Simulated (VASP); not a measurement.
Calculation: PBE GGA, VASP's PBE PAW potentials (set 64) (plane waves; VASP 6.6.1).

VASP ran on this input.

File POSCAR:
```
Li2Se
1
    0.0000000000     3.0000000000     3.0000000000
    3.0000000000     0.0000000000     3.0000000000
    3.0000000000     3.0000000000     0.0000000000
Li Se
2 1
Direct
  0.2500000000   0.2500000000   0.2500000000
  0.7500000000   0.7500000000   0.7500000000
  0.0000000000   0.0000000000   0.0000000000
```

INCAR:
```
! general
SYSTEM   = Li2Se
PREC     = Accurate
ENCUT    = 520
LREAL    = F
LASPH    = T   ! aspherical one-centre terms

! electronic loop
EDIFF    = 1E-8   ! SCF stop (eV)
NELM     = 100   ! most electronic steps
ALGO     = Normal   ! blocked Davidson
LMAXMIX  = 4   ! l cut-off of mixed one-centre charges

! smearing
ISMEAR   = 0   ! Gaussian
SIGMA    = 0.01   ! width (eV)

! functional
GGA      = PE   ! PBE

! ions
IBRION   = 8   ! DFPT with symmetry
NSW      = 1

! output
LWAVE    = F
LCHARG   = F

! other
LEPSILON = T
```

**KPOINTS**
```
Automatic mesh
0
Gamma
6 6 6
0 0 0
```

POTCAR, in this order: Li_sv Se (PBE.64 set). Program: vasp_std.

What VASP printed:

### OUTCAR
```
 ion  position               nearest neighbor table
   1  0.250  0.250  0.250-   3 2.60   3 2.60   3 2.60   3 2.60
   2  0.750  0.750  0.750-   3 2.60   3 2.60   3 2.60   3 2.60
   3  0.000  0.000  0.000-   2 2.60   2 2.60   2 2.60   1 2.60   2 2.60   1 2.60   1 2.60   1 2.60
  LATTYP: Found a face centered cubic cell.
 ALAT       =     6.0000000000
 Subroutine PRICEL returns:
 Original cell was already a primitive cell.
 Subroutine GETGRP returns: Found 48 space group operations
The static configuration has the point symmetry O_h .
The dynamic configuration has the point symmetry O_h .
 Subroutine INISYM returns: Found 48 space group operations
 Subroutine IBZKPT returns following result:
 Found     16 irreducible k-points:

 Following reciprocal coordinates:
            Coordinates               Weight
  0.000000  0.000000  0.000000      1.000000
  0.166667  0.000000  0.000000      8.000000
  0.333333  0.000000  0.000000      8.000000
  0.500000  0.000000  0.000000      4.000000
  0.166667  0.166667  0.000000      6.000000
  0.333333  0.166667  0.000000     24.000000
  0.500000  0.166667  0.000000     24.000000
 -0.333333  0.166667  0.000000     24.000000
 -0.166667  0.166667  0.000000     12.000000
  0.333333  0.333333  0.000000      6.000000
  0.500000  0.333333  0.000000     24.000000
 -0.333333  0.333333  0.000000     12.000000
  0.500000  0.500000  0.000000      3.000000
  0.500000  0.333333  0.166667     24.000000
 -0.333333  0.333333  0.166667     24.000000
 -0.333333  0.500000  0.166667     12.000000
 Subroutine IBZKPT_HF returns following result:
   k-points           NKPTS =     16   k-points in BZ     NKDIM =     16   number of bands    NBANDS=     10
   number of dos      NEDOS =    301   number of ions     NIONS =      3
   total plane-waves  NPLWV =  32768
   dimension x,y,z NGX =    32 NGY =   32 NGZ =   32
   dimension x,y,z NGXF=    64 NGYF=   64 NGZF=   64
   ions per type =               2   1
   PREC   = accura    normal or accurate (medium, high low for compatibility)
   ISTART =      0    job   : 0-new  1-cont  2-samecut
   ICHARG =      2    charge: 1-file 2-atom 10-const
   ISPIN  =      1    spin polarized calculation?
   LNONCOLLINEAR =      F non collinear calculations
   LSORBIT =      F    spin-orbit coupling
   INIWAV =      1    electr: 0-lowe 1-rand  2-diag
   ENCUT  =  520.0 eV  38.22 Ry    6.18 a.u.   7.89  7.89  7.89*2*pi/ulx,y,z
   NELM   =    100;   NELMIN=  2; NELMDL= -5     # of ELM steps
   EDIFF  = 0.1E-07   stopping-criterion for ELM
   LREAL  =      F    real-space projection
   NLSPLINE    = F    spline interpolate recip. space projectors
   LMAXMIX     =    4 max onsite mixed and CHGCAR
   VOSKOWN=      0    Vosko Wilk Nusair interpolation
   EDIFFG = 0.1E-06   stopping-criterion for IOM
   NSW    =      1    number of steps for IOM
   NBLOCK =      1;   KBLOCK =      1    inner block; outer block
   IBRION =      8    ionic relax: 0-MD 1-quasi-New 2-CG
   NFREE  =      0    steps in history (QN), initial steepest desc. (CG)
   ISIF   =      2    stress and relaxation
   ISYM   =      2    0-nonsym 1-usesym 2-fastsym
   TEIN   =    0.0    initial temperature
   TEBEG  =    0.0;   TEEND  =   0.0 temperature during run
   SMASS  =  -3.00    Nose mass-parameter (am)
   PSTRESS=    0.0 pullay stress
   NELECT =      12.0000    total number of electrons
   EFERMI =   0.00;   METHOD = LEGACY
   ISMEAR =     0;   SIGMA  =   0.01  broadening in eV -4-tet -1-fermi 0-gaus
   IALGO  =     38    algorithm
   LDIAG  =      T    sub-space diagonalisation (order eigenvalues)
   IMIX   =      4    mixing-type and parameters
     AMIX     =   0.40;   BMIX     =  1.00
     AMIX_MAG =   1.60;   BMIX_MAG =  1.00
     AMIN     =   0.10
   GGA     = PE    functional components
...
```

OSZICAR:
```
...
RMM:  18    -0.584057159566E+00    0.37476E-06   -0.23407E-05  1102   0.487E-04    0.346E-05
RMM:  19    -0.584057078137E+00    0.81429E-07    0.23437E-07   953   0.361E-04    0.163E-05
RMM:  20    -0.584057173698E+00   -0.95562E-07   -0.94915E-06   792   0.277E-04    0.303E-05
RMM:  21    -0.584057231987E+00   -0.58289E-07    0.91037E-07   766   0.235E-04    0.145E-05
RMM:  22    -0.584057283843E+00   -0.51856E-07   -0.37905E-06   721   0.207E-04    0.180E-05
RMM:  23    -0.584057310600E+00   -0.26757E-07    0.85152E-07   694   0.189E-04    0.130E-05
RMM:  24    -0.584057381096E+00   -0.70495E-07   -0.13387E-06   685   0.178E-04    0.112E-05
RMM:  25    -0.584057440504E+00   -0.59408E-07    0.74542E-07   679   0.171E-04    0.543E-06
 Linear response to external field, progress :
  Direction:   3
       N       E                     dE             d eps       ncg     rms          rms(c)
RMM:   1    -0.459943811981E+00   -0.45994E+00   -0.96579E-01  1122   0.578E+00
RMM:   2    -0.554929397959E+00   -0.94986E-01   -0.13071E-01  1302   0.177E+00    0.126E+00
RMM:   3    -0.522044055711E+00    0.32885E-01   -0.93345E-02  1240   0.155E+00    0.668E-01
RMM:   4    -0.553958545971E+00   -0.31914E-01   -0.65707E-02  1229   0.137E+00    0.189E-01
RMM:   5    -0.581741653754E+00   -0.27783E-01   -0.14708E-02  1336   0.627E-01    0.393E-02
RMM:   6    -0.582450191148E+00   -0.70854E-03   -0.62791E-03  1382   0.274E-01    0.127E-02
RMM:   7    -0.583805004671E+00   -0.13548E-02   -0.31235E-03  1413   0.145E-01    0.747E-03
RMM:   8    -0.583889359666E+00   -0.84355E-04   -0.17929E-03  1417   0.808E-02    0.760E-03
RMM:   9    -0.584015598190E+00   -0.12624E-03   -0.97788E-04  1486   0.415E-02    0.285E-03
RMM:  10    -0.584042391313E+00   -0.26793E-04   -0.19157E-03  1452   0.222E-02    0.187E-03
RMM:  11    -0.584051136714E+00   -0.87454E-05   -0.62715E-04  1482   0.124E-02    0.321E-04
RMM:  12    -0.584058624368E+00   -0.74877E-05   -0.57253E-04  1480   0.673E-03    0.309E-04
RMM:  13    -0.584061572277E+00   -0.29479E-05   -0.17439E-04  1405   0.412E-03    0.400E-04
RMM:  14    -0.584060679452E+00    0.89283E-06   -0.16921E-04  1330   0.241E-03    0.153E-04
RMM:  15    -0.584059541257E+00    0.11382E-05   -0.34709E-05  1307   0.151E-03    0.149E-04
RMM:  16    -0.584057616180E+00    0.19251E-05   -0.67335E-05  1324   0.103E-03    0.297E-05
RMM:  17    -0.584057684292E+00   -0.68112E-07   -0.72862E-06  1020   0.664E-04    0.333E-05
RMM:  18    -0.584057441626E+00    0.24267E-06   -0.26981E-05   968   0.467E-04    0.231E-05
RMM:  19    -0.584057205833E+00    0.23579E-06   -0.96783E-07   968   0.360E-04    0.121E-05
RMM:  20    -0.584057275463E+00   -0.69630E-07   -0.11093E-05   806   0.278E-04    0.297E-05
RMM:  21    -0.584057336530E+00   -0.61067E-07    0.44664E-07   768   0.235E-04    0.124E-05
RMM:  22    -0.584057375299E+00   -0.38769E-07   -0.44712E-06   711   0.206E-04    0.181E-05
RMM:  23    -0.584057408592E+00   -0.33293E-07    0.69531E-07   690   0.188E-04    0.118E-05
RMM:  24    -0.584057481445E+00   -0.72853E-07   -0.15641E-06   670   0.176E-04    0.108E-05
RMM:  25    -0.584057521075E+00   -0.39631E-07    0.75373E-07   653   0.168E-04    0.647E-06
 Linear response DOF=           2
 Linear response progress:
  Degree of freedom:   1/  2
       N       E                     dE             d eps       ncg     rms          rms(c)
RMM:   1    -0.174658487716E+00   -0.17466E+00    0.36095E+00  1115   0.294E+01
RMM:   2    -0.176521420732E+00   -0.18629E-02   -0.21745E-02  1780   0.131E+00    0.667E-02
RMM:   3    -0.176575783001E+00   -0.54362E-04   -0.34531E-03  2125   0.505E-01    0.344E-02
RMM:   4    -0.176468791966E+00    0.10699E-03   -0.73836E-04  2179   0.243E-01    0.619E-03
RMM:   5    -0.176491419798E+00   -0.22628E-04   -0.36993E-04  2202   0.122E-01    0.161E-03
RMM:   6    -0.176531474554E+00   -0.40055E-04   -0.23604E-04  2278   0.725E-02    0.148E-03
RMM:   7    -0.176558294364E+00   -0.26820E-04   -0.11550E-04  2310   0.301E-02    0.507E-04
RMM:   8    -0.176580427594E+00   -0.22133E-04   -0.12870E-04  2291   0.245E-02    0.212E-04
RMM:   9    -0.176584054503E+00   -0.36269E-05   -0.14221E-04  2405   0.210E-02    0.143E-04
RMM:  10    -0.176584753468E+00   -0.69897E-06   -0.13229E-04  2296   0.192E-02    0.123E-04
RMM:  11    -0.176580846967E+00    0.39065E-05   -0.12772E-04  2279   0.184E-02    0.251E-04
RMM:  12    -0.176586122892E+00   -0.52759E-05   -0.12938E-04  2055   0.178E-02    0.784E-05
RMM:  13    -0.176586088712E+00    0.34180E-07   -0.12240E-04  2370   0.169E-02    0.886E-05
RMM:  14    -0.176586885299E+00   -0.79659E-06   -0.12752E-04  2368   0.163E-02    0.129E-04
RMM:  15    -0.176586318501E+00    0.56680E-06   -0.11487E-04  2365   0.158E-02    0.144E-04
RMM:  16    -0.176588099233E+00   -0.17807E-05   -0.12478E-04  2377   0.153E-02    0.177E-04
RMM:  17    -0.176587433473E+00    0.66576E-06   -0.10575E-04  2017   0.150E-02    0.159E-04
RMM:  18    -0.176590729045E+00   -0.32956E-05   -0.11854E-04  2057   0.146E-02    0.147E-04
RMM:  19    -0.176591532854E+00   -0.80381E-06   -0.12033E-04  2279   0.141E-02    0.148E-04
RMM:  20    -0.176590567628E+00    0.96523E-06   -0.11572E-04  2209   0.137E-02    0.191E-04
RMM:  21    -0.176592107116E+00   -0.15395E-05   -0.11619E-04  2040   0.133E-02    0.167E-04
 Linear response progress:
  Degree of freedom:   2/  2
       N       E                     dE             d eps       ncg     rms          rms(c)
RMM:   1    -0.843411205813E-01   -0.84341E-01    0.72543E-02  1295   0.161E+00
RMM:   2    -0.854453481239E-01   -0.11042E-02   -0.21998E-03  1205   0.306E-01    0.718E-02
RMM:   3    -0.860570124674E-01   -0.61166E-03   -0.67222E-04  1265   0.126E-01    0.407E-02
RMM:   4    -0.867784169289E-01   -0.72140E-03   -0.21612E-04  1265   0.843E-02    0.123E-02
RMM:   5    -0.868536765525E-01   -0.75260E-04   -0.45017E-05  1327   0.345E-02    0.742E-03
RMM:   6    -0.868423302595E-01    0.11346E-04   -0.72325E-06  1291   0.141E-02    0.671E-04
RMM:   7    -0.868488298967E-01   -0.64996E-05   -0.83957E-06  1380   0.550E-03    0.302E-04
RMM:   8    -0.868465026763E-01    0.23272E-05    0.11430E-05  1408   0.265E-03    0.512E-05
RMM:   9    -0.868461892854E-01    0.31339E-06    0.21699E-06  1483   0.115E-03    0.647E-05
RMM:  10    -0.868459714364E-01    0.21785E-06    0.20692E-06  1478   0.603E-04    0.564E-05
RMM:  11    -0.868458658513E-01    0.10559E-06    0.97496E-07  1508   0.317E-04    0.323E-05
RMM:  12    -0.868458272053E-01    0.38646E-07    0.43899E-07  1501   0.197E-04    0.182E-05
RMM:  13    -0.868457906632E-01    0.36542E-07    0.53418E-07  1531   0.128E-04    0.342E-06
RMM:  14    -0.868457758277E-01    0.14836E-07    0.28131E-07  1490   0.933E-05    0.537E-06
RMM:  15    -0.868457684387E-01    0.73890E-08    0.31522E-07  1323   0.727E-05    0.259E-06
RMM:  16    -0.868457591435E-01    0.92952E-08    0.21486E-07  1354   0.627E-05    0.240E-06
RMM:  17    -0.868457620830E-01   -0.29395E-08    0.25544E-07  1190   0.559E-05    0.132E-06
RMM:  18    -0.868457619185E-01    0.16444E-09    0.23446E-07  1077   0.524E-05    0.109E-06
RMM:  19    -0.868457611256E-01    0.79290E-09    0.23841E-07  1036   0.503E-05    0.531E-07
RMM:  20    -0.868457608950E-01    0.23067E-09    0.22824E-07   991   0.491E-05    0.467E-07
RMM:  21    -0.868457608810E-01    0.13952E-10    0.23185E-07   938   0.484E-05    0.281E-07
RMM:  22    -0.868457602634E-01    0.61764E-09    0.22823E-07   934   0.480E-05    0.147E-07
RMM:  23    -0.868457602642E-01   -0.78879E-12    0.22909E-07   904   0.477E-05    0.105E-07
RMM:  24    -0.868457602671E-01   -0.29551E-11    0.22886E-07   878   0.476E-05    0.123E-07
RMM:  25    -0.868457602191E-01    0.48061E-10    0.22846E-07   857   0.475E-05    0.775E-08
 Linear response finished
```

OUTCAR:
```
------------------------ aborting loop because EDIFF is reached ----------------------------------------

 HEAD OF MICROSCOPIC STATIC DIELECTRIC TENSOR (INDEPENDENT PARTICLE, excluding Hartree and local field effects)
 ------------------------------------------------------
           4.809420    -0.000000    -0.000000
          -0.000000     4.809420     0.000000
           0.000000     0.000000     4.809420
 ------------------------------------------------------

 MACROSCOPIC STATIC DIELECTRIC TENSOR (including local field effects in DFT)
 ------------------------------------------------------
           4.384970     0.000000     0.000000
           0.000000     4.384970     0.000000
           0.000000     0.000000     4.384970
 ------------------------------------------------------

 PIEZOELECTRIC TENSOR (including local field effects)  for field in x, y, z        (e  Angst)
          XX          YY          ZZ          XY          YZ          ZX
  --------------------------------------------------------------------------------
  x     0.00000     0.00000     0.00000     0.00000     0.00000     0.00000
  y     0.00000     0.00000     0.00000     0.00000     0.00000     0.00000
  z     0.00000     0.00000     0.00000     0.00000     0.00000     0.00000

 PIEZOELECTRIC TENSOR (including local field effects)  for field in x, y, z        (C/m^2)
          XX          YY          ZZ          XY          YZ          ZX
  --------------------------------------------------------------------------------
  x     0.00000     0.00000     0.00000     0.00000     0.00000     0.00000
  y     0.00000     0.00000     0.00000     0.00000     0.00000     0.00000
  z     0.00000     0.00000     0.00000     0.00000     0.00000     0.00000

 BORN EFFECTIVE CHARGES (including local field effects) (in |e|, cummulative output)
 ---------------------------------------------------------------------------------
 ion    1
    1     0.96355     0.00000     0.00000
    2     0.00000     0.96355     0.00000
    3     0.00000     0.00000     0.96355
 ion    2
    1     0.96355     0.00000     0.00000
    2     0.00000     0.96355     0.00000
    3     0.00000     0.00000     0.96355
 ion    3
    1    -1.92710     0.00000     0.00000
    2     0.00000    -1.92710    -0.00000
    3     0.00000     0.00000    -1.92710

   1 f  =   10.459979 THz    65.721989 2PiTHz  348.907357 cm-1    43.258980 meV
             X         Y         Z           dx          dy          dz
      1.500000  1.500000  1.500000    -0.205269   -0.676657    0.000000
      4.500000  4.500000  4.500000     0.205269    0.676657   -0.000000
      0.000000  0.000000  0.000000     0.000000   -0.000000    0.000000

   2 f  =   10.459979 THz    65.721989 2PiTHz  348.907357 cm-1    43.258980 meV
             X         Y         Z           dx          dy          dz
      1.500000  1.500000  1.500000     0.676657   -0.205269    0.000000
      4.500000  4.500000  4.500000    -0.676657    0.205269   -0.000000
      0.000000  0.000000  0.000000     0.000000    0.000000    0.000000

   3 f  =   10.459979 THz    65.721989 2PiTHz  348.907357 cm-1    43.258980 meV
             X         Y         Z           dx          dy          dz
      1.500000  1.500000  1.500000     0.000000    0.000000    0.707107
      4.500000  4.500000  4.500000    -0.000000    0.000000   -0.707107
      0.000000  0.000000  0.000000     0.000000   -0.000000    0.000000

   4 f  =    8.184070 THz    51.422026 2PiTHz  272.991180 cm-1    33.846577 meV
             X         Y         Z           dx          dy          dz
      1.500000  1.500000  1.500000     0.000000   -0.000000    0.651553
      4.500000  4.500000  4.500000     0.000000   -0.000000    0.651553
      0.000000  0.000000  0.000000     0.000000   -0.000000   -0.388533

   5 f  =    8.184070 THz    51.422026 2PiTHz  272.991180 cm-1    33.846577 meV
             X         Y         Z           dx          dy          dz
      1.500000  1.500000  1.500000     0.058229   -0.648946    0.000000
      4.500000  4.500000  4.500000     0.058229   -0.648946   -0.000000
      0.000000  0.000000  0.000000    -0.034723    0.386978    0.000000

   6 f  =    8.184070 THz    51.422026 2PiTHz  272.991180 cm-1    33.846577 meV
             X         Y         Z           dx          dy          dz
      1.500000  1.500000  1.500000     0.648946    0.058229   -0.000000
      4.500000  4.500000  4.500000     0.648946    0.058229    0.000000
      0.000000  0.000000  0.000000    -0.386978   -0.034723    0.000000

   7 f/i=    0.001972 THz     0.012389 2PiTHz    0.065772 cm-1     0.008155 meV
             X         Y         Z           dx          dy          dz
      1.500000  1.500000  1.500000    -0.014198   -0.273512    0.021639
      4.500000  4.500000  4.500000    -0.014198   -0.273512    0.021639
      0.000000  0.000000  0.000000    -0.047620   -0.917337    0.072576

   8 f/i=    0.001972 THz     0.012389 2PiTHz    0.065772 cm-1     0.008155 meV
             X         Y         Z           dx          dy          dz
      1.500000  1.500000  1.500000     0.007940    0.021250    0.273796
      4.500000  4.500000  4.500000     0.007940    0.021250    0.273796
      0.000000  0.000000  0.000000     0.026629    0.071269    0.918289

   9 f/i=    0.001972 THz     0.012389 2PiTHz    0.065772 cm-1     0.008155 meV
             X         Y         Z           dx          dy          dz
      1.500000  1.500000  1.500000     0.274252   -0.014775   -0.006806
      4.500000  4.500000  4.500000     0.274252   -0.014775   -0.006806
      0.000000  0.000000  0.000000     0.919818   -0.049555   -0.022827

 MACROSCOPIC STATIC DIELECTRIC TENSOR IONIC CONTRIBUTION
 ------------------------------------------------------
           3.811308    -0.000000     0.000000
          -0.000000     3.811308    -0.000000
           0.000000    -0.000000     3.811308
 ------------------------------------------------------

 ELASTIC MODULI CONTR FROM IONIC RELAXATION (kBar)
 Direction    XX          YY          ZZ          XY          YZ          ZX
 --------------------------------------------------------------------------------
 XX          -0.0000     -0.0000      0.0000     -0.0000      0.0000     -0.0000
...
```
(Selected blocks of OUTCAR.)

The compound is Li2Se in the antifluorite structure. The cell was not relaxed at this level.
